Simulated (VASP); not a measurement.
CoCl2: single point with LDA+U

Crystal: CoCl2.

```
Co Cl
1.0
     0.00000    3.06186    3.06186
     3.06186    0.00000    3.06186
     3.06186    3.06186    0.00000
Co Cl
1 2
Direct
  0.00000 0.00000 0.00000
  0.25000 0.25000 0.25000
  0.75000 0.75000 0.75000
```

The cell comes from a database or a generator and needn't be the stable form of this composition.

```
Program             : VASP 6.6.1
Task                : single point
Functional          : LDA
Potentials or basis : VASP PAW LDA potentials, release 64 (Co, Cl)
Cutoff              : 520 eV
k mesh              : 5 × 5 × 5
Occupations         : gaussian, width 0.05 eV
Spin                : collinear spin, random start
Starting moments    : [-2.21, 0.0, 0.0] μB
Hubbard terms       : Co d U = 3 eV
```

* Pressure: -5.7 GPa
* Band gap on the k mesh: 1.43 eV, direct
* Net moment: -3.00 μB per cell
* Site moments: Co -2.58; Cl -0.16 μB
* Valence electrons inside the program's atomic spheres: Co 7.55; Cl 5.08

Levels at points of the mesh, in eV from the valence-band top:
Spin up:
| k point | band 8 | band 9 | band 10 | band 11 | band 12 | band 13 |
| --- | --- | --- | --- | --- | --- | --- |
| (0.00, 0.00, 0.00) | -0.87 | -0.87 | -0.87 | 2.21 | 2.21 | 2.21 |
Spin down:
```csv
k point,band 9,band 10,band 11,band 12,band 13,band 14,band 15,band 16,band 17,band 18
"(0.00, 0.00, 0.00)",-1.75,-1.75,-1.07,-1.07,-1.07,2.99,5.72,5.72,5.72,9.09
```

Eigenvalues of the final occupation matrices:
```csv
site,spin,trace,eigenvalues
site 1 d,1,2.27,0.13 0.13 0.13 0.94 0.94
site 1 d,2,4.83,0.95 0.95 0.98 0.98 0.98
```

Wall time 58 s on 1 thread of AMD EPYC 7571 (shared host), peak memory 0.14 GiB.

Caveat: an odd mesh through Γ misses points on the zone boundary, where band edges often lie; a cell with one magnetic atom can't hold antiferromagnetic order, which such compounds often take. The state reached can hang on the start; a lower one may exist.
